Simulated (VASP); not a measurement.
```
CELL_PARAMETERS angstrom
      3.19800     0.00000     0.00000
      0.00000     3.19800     0.00000
      0.00000     0.00000     3.19800
ATOMIC_POSITIONS crystal
  Mn 0.00000 0.00000 0.00000
  P  0.50000 0.50000 0.50000
```
Starting moments (μB, in the order of the record's atoms Mn P): 4.0 0.0.

Method: PBE GGA, VASP's PBE PAW potentials (set 64) (plane waves; VASP 6.6.1). Numerical set-up: 400 eV cut-off, 10×10×10 Γ-centred mesh, first-order Methfessel-Paxton smearing of 0.10 eV, potentials Mn_pv P.

Energy and stress use the plane-wave basis of the starting cell. The moments were started parallel, and other spin orders were not tried in this run.

Problem. The ions, cell shape and volume are relaxed. Which structure does the run end with?

Solution. 
```
CELL_PARAMETERS angstrom
      2.77520     0.00000     0.00000
      0.00000     2.77520     0.00000
      0.00000     0.00000     2.77520
ATOMIC_POSITIONS crystal
  Mn 0.00000 0.00000 0.00000
  P  0.50000 0.50000 0.50000
```
Space group Pm-3m (221), at a tolerance of 0.03 Å. The cell ends with 0.00 μB, on the sites 0.00 0.00 μB. On the way the relaxation tried a far too small cell (11.79 Å³), where a moment can collapse and not come back. The moments weren't set anew at the final volume, so this run doesn't show that the non-magnetic state is the lowest there.

Problem. How do energy and volume change from the first to the last step?

Solution. The energy (σ→0) changes by -535.3 meV/atom and the volume by -34.6 %, in 9 ionic steps.

The structure was generated: MnP was put into the CsCl type type (Pm-3m), which need not be its known phase. This run relaxes it. Symmetry was kept, so distortions that lower it aren't found.
